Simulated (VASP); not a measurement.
# CdTe (F-43m) in VASP: a series of runs

The runs below take CdTe through single point, relaxation of cell and atoms, with r2SCAN.

Everything below comes from runs of VASP 6.6.1. Logs are shortened: lines on timing, memory, paths and dates and some standing lists are left out, and cuts for length are marked.

## 1. The cell of the first run

It takes space group F-43m (No. 216, cubic). The conventional cell has a = 6.562 Å, b = 6.562 Å, c = 6.562 Å, α = 90.00°, β = 90.00°, γ = 90.00°. Cd (site symmetry -43m) has 4 Te at 2.84 Å within 3.7 Å. Te (site symmetry -43m) has 4 Cd at 2.84 Å within 3.7 Å.

## 2. Single point, r2SCAN

The input, POSCAR:

```
CdTe
1.0
    0.0000000000      3.2808693188      3.2808693188
    3.2808693188      0.0000000000      3.2808693188
    3.2808693188      3.2808693188      0.0000000000
Cd Te
1 1
Direct
    0.0000000000      0.0000000000      0.0000000000
    0.2500000000      0.2500000000      0.2500000000
```

The input, INCAR.step1:

```
SYSTEM = CdTe
PREC = Accurate ; ENCUT = 520
ISMEAR = 0 ; SIGMA = 0.02
LREAL = .False. ; LASPH = .True.
NELM = 60 ; NBANDS = 16
GGA = PE ; ALGO = Normal
EDIFF = 1E-4 ; LWAVE = .True.
LCHARG = .False.
```

The input, INCAR.step2:

```
SYSTEM = CdTe
PREC = Accurate ; ENCUT = 520
EDIFF = 1E-6 ; ISMEAR = 0
SIGMA = 0.02 ; LREAL = .False.
LASPH = .True. ; NELM = 60
ALGO = Normal ; ISIF = 2
LWAVE = .False. ; LCHARG = .False.
METAGGA = R2SCAN ; LMIXTAU = .True.
NBANDS = 16 ; ISTART = 1
```

The input, KPOINTS:

```
regular mesh
0
Gamma
  6 6 6
  0 0 0
```

Potentials or basis: VASP PAW PBE potentials, release 64 (Cd, Te).

Launch:

```sh
$ cat potpaw_PBE.64/Cd/POTCAR potpaw_PBE.64/Te/POTCAR > POTCAR
$ cp INCAR.step1 INCAR
$ mpirun -np 1 vasp_std > vasp.out
$ cp INCAR.step2 INCAR
$ mpirun -np 1 vasp_std > vasp.out
```

OUTCAR:

```text
SYSTEM = CdTe
   PREC = Accurate
   ENCUT = 520
   EDIFF = 1E-6
   ISMEAR = 0
   LREAL = .False.
   LASPH = .True.
   NELM = 60
   ISIF = 2
   METAGGA = R2SCAN
   ISTART = 1

 ion  position               nearest neighbor table
   1  0.000  0.000  0.000-   2 2.84   2 2.84   2 2.84   2 2.84
   2  0.250  0.250  0.250-   1 2.84   1 2.84   1 2.84   1 2.84

  LATTYP: Found a face centered cubic cell.
 ALAT       =     6.5617386376

  Lattice vectors:

 A1 = (   0.0000000000,   3.2808693188,   3.2808693188)
 A2 = (   3.2808693188,   0.0000000000,   3.2808693188)
 A3 = (   3.2808693188,   3.2808693188,   0.0000000000)

Analysis of symmetry for initial positions (statically):
=====================================================================
 Subroutine PRICEL returns:
 Original cell was already a primitive cell.

 Routine SETGRP: Setting up the symmetry group for a
 face centered cubic supercell.

 Subroutine GETGRP returns: Found 24 space group operations
 (whereof 24 operations were pure point group operations)
 out of a pool of 48 trial point group operations.

The static configuration has the point symmetry T_d .

Analysis of symmetry for dynamics (positions and initial velocities):
=====================================================================
 Subroutine PRICEL returns:
 Original cell was already a primitive cell.

 Routine SETGRP: Setting up the symmetry group for a
 face centered cubic supercell.

 Subroutine GETGRP returns: Found 24 space group operations
 (whereof 24 operations were pure point group operations)
 out of a pool of 48 trial point group operations.

The dynamic configuration has the point symmetry T_d .

 Subroutine INISYM returns: Found 24 space group operations
 (whereof 24 operations are pure point group operations),
 and found     1 'primitive' translations

----------------------------------------------------------------------------------------

                                     Primitive cell

  volume of cell :      70.6312

  direct lattice vectors                    reciprocal lattice vectors
     0.000000000  3.280869319  3.280869319    -0.152398633  0.152398633  0.152398633
     3.280869319  0.000000000  3.280869319     0.152398633 -0.152398633  0.152398633
     3.280869319  3.280869319  0.000000000     0.152398633  0.152398633 -0.152398633

  length of vectors
[... 72 lines left out ...]
   NELM   =     60;   NELMIN=  2; NELMDL=  0     # of ELM steps
   EDIFF  = 0.1E-05   stopping-criterion for ELM
   LREAL  =      F    real-space projection
   EDIFFG = 0.1E-04   stopping-criterion for IOM
   NSW    =      0    number of steps for IOM
   IBRION =     -1    ionic relax: 0-MD 1-quasi-New 2-CG
   NFREE  =      0    steps in history (QN), initial steepest desc. (CG)
   ISIF   =      2    stress and relaxation
   ISYM   =      2    0-nonsym 1-usesym 2-fastsym
   POTIM  = 0.5000    time-step for ionic-motion
   TEBEG  =    0.0;   TEEND  =   0.0 temperature during run
   PSTRESS=    0.0 pullay stress
   NELECT =      18.0000    total number of electrons
   NUPDOWN=      -1.0000    fix difference up-down
   EMIN   =  10.00;   EMAX   =-10.00  energy-range for DOS
   EFERMI =   0.00;   METHOD = LEGACY
   ISMEAR =     0;   SIGMA  =   0.02  broadening in eV -4-tet -1-fermi 0-gaus
   EFERMI_NEDOS =   21; number of points for ismear=-14 and -15
   IALGO  =     38    algorithm
   IMIX   =      4    mixing-type and parameters
     AMIX     =   0.40;   BMIX     =  1.00
     AMIX_MAG =   1.60;   BMIX_MAG =  1.00
  volume/ion in A,a.u.               =      35.32       238.32
  Fermi-wavevector in a.u.,A,eV,Ry     =   1.037927  1.961397 14.657449  1.077292
  Thomas-Fermi vector in A             =   2.172387
   LORBIT       =      0    0 simple, 1 ext, 2 COOP (PROOUT), +10 PAW based schemes
   METAGGA = R2SCAN    functional components
   LHFCALC =     F    Hartree Fock is set to
   AEXX    =    0.0000 exact exchange contribution
   IVDW    =     0    specifies the selected vdW correction
   LEPSILON=     F    determine dielectric tensor
   LRPA    =     F    only Hartree local field effects (RPA)
 non-spin polarized calculation
 Gauss-broadening in eV      SIGMA  =   0.02
  energy-cutoff  :      520.00
  volume of cell :       70.63
 maximum number of plane-waves:      1932
 NGX is ok and might be reduce to    36
   NGX = 17   NGY = 17   NGZ = 17

 number of electron      18.0000006 magnetization

 Free energy of the ion-electron system (eV)
  ---------------------------------------------------
  ext. energy  EPLUGINS =         0.00000000
  ---------------------------------------------------
  free energy    TOTEN  =       -46.64140570 eV

  energy without entropy =      -46.64140570  energy(sigma->0) =      -46.64140570

 E-fermi :   1.8562     XC(G=0):  -8.9315

 val. band max:        1.7700896861   @ k =   0.0000   0.0000   0.0000
 cond. band min:       2.9210910533   @ k =   0.0000   0.0000   0.0000
 fundamental gap:      1.1510013672
 Fermi energy:         1.8562052030

 k-point     1 :       0.0000    0.0000    0.0000
  band No.  band energies     occupation
      1      -9.5428      2.00000
      2      -6.6737      2.00000
      3      -6.6737      2.00000
      4      -6.6737      2.00000
      5      -6.4178      2.00000
      6      -6.4178      2.00000
[... 281 lines left out ...]
      3      -6.5442      2.00000
      4      -6.4622      2.00000
      5      -6.4049      2.00000
      6      -5.8787      2.00000
[... 8 lines left out ...]
     15      13.2539      0.00000
     16      13.6562      0.00000

------------------------ aborting loop because EDIFF is reached ----------------------------------------

  FORCE on cell =-STRESS in cart. coord.  units (eV):
  Direction    XX          YY          ZZ          XY          YZ          ZX
  --------------------------------------------------------------------------------------
  -------------------------------------------------------------------------------------
  Total        0.0214213      0.0214213      0.0214213      0.0000000      0.0000000      0.0000000
  in kB        0.4859153      0.4859153      0.4859153      0.0000000      0.0000000      0.0000000
  external PRESSURE =       0.4859153 kB  Pullay stress =       0.0000000 kB

 VOLUME and BASIS-vectors are now :
 -----------------------------------------------------------------------------
  energy-cutoff  :      520.00
  volume of cell :       70.63
      direct lattice vectors                 reciprocal lattice vectors
     0.000000000  3.280869319  3.280869319    -0.152398633  0.152398633  0.152398633
     3.280869319  0.000000000  3.280869319     0.152398633 -0.152398633  0.152398633
     3.280869319  3.280869319  0.000000000     0.152398633  0.152398633 -0.152398633

 POSITION                                       TOTAL-FORCE (eV/Angst)
 -----------------------------------------------------------------------------------
      0.00000      0.00000      0.00000         0.000000      0.000000      0.000000
      1.64043      1.64043      1.64043        -0.000000     -0.000000     -0.000000
 -----------------------------------------------------------------------------------
    total drift:                               -0.000001     -0.000001     -0.000001

  FREE ENERGIE OF THE ION-ELECTRON SYSTEM (eV)
  ---------------------------------------------------
  free  energy   TOTEN  =       -46.6414056987 eV

  energy  without entropy=      -46.6414056987  energy(sigma->0) =      -46.64140570
```

OUTCAR.step1:

```text
SYSTEM = CdTe
   PREC = Accurate
   ENCUT = 520
   ISMEAR = 0
   LREAL = .False.
   LASPH = .True.
[... 515 lines left out ...]
      0.00000      0.00000      0.00000        -0.000000     -0.000000     -0.000000
      1.64043      1.64043      1.64043         0.000000      0.000000      0.000000
 -----------------------------------------------------------------------------------
    total drift:                               -0.000000     -0.000000     -0.000000

  FREE ENERGIE OF THE ION-ELECTRON SYSTEM (eV)
  ---------------------------------------------------
  free  energy   TOTEN  =        -4.8001835471 eV

  energy  without entropy=       -4.8001835471  energy(sigma->0) =       -4.80018355
```

Wall time 2 min (1 thread of AMD EPYC 7R43 (Zen 3), shared host); peak memory 0.19 GiB.

What came out:

```yaml
Free_energy: -46.6414 eV
Pressure: 0.0 GPa
Band_gap_on_the_k_mesh: 1.15 eV, direct
```

Caveat: the PAW data sets were made with another functional, which shifts forces and pressure a little; spin-orbit coupling is left out, which moves the levels of the heavy elements.

[end of part 1 of 2]
